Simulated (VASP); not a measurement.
Relaxed, unreconstructed slabs of Re (hcp). Calculation: PBE GGA, VASP's PBE PAW potentials (set 64) (plane waves; VASP).

Slab and bulk use different k-meshes, so the surface energy is good to a few per cent at best.

Q: Order the faces (100) [12 atoms], (001) [8 atoms] by surface energy, lowest first.

A: (001) [8 atoms] (2.63 J/m²), (100) [12 atoms] (2.94 J/m²)

Q: And what are their work functions?

A: (100) [12 atoms] 4.62 eV, (001) [8 atoms] 4.94 eV.

Runs of the series that failed, ran out of time, didn't relax or are held back are left out, and each face is given by its thickest slab.

The cell is a thin slab with vacuum, built from Re (hcp).
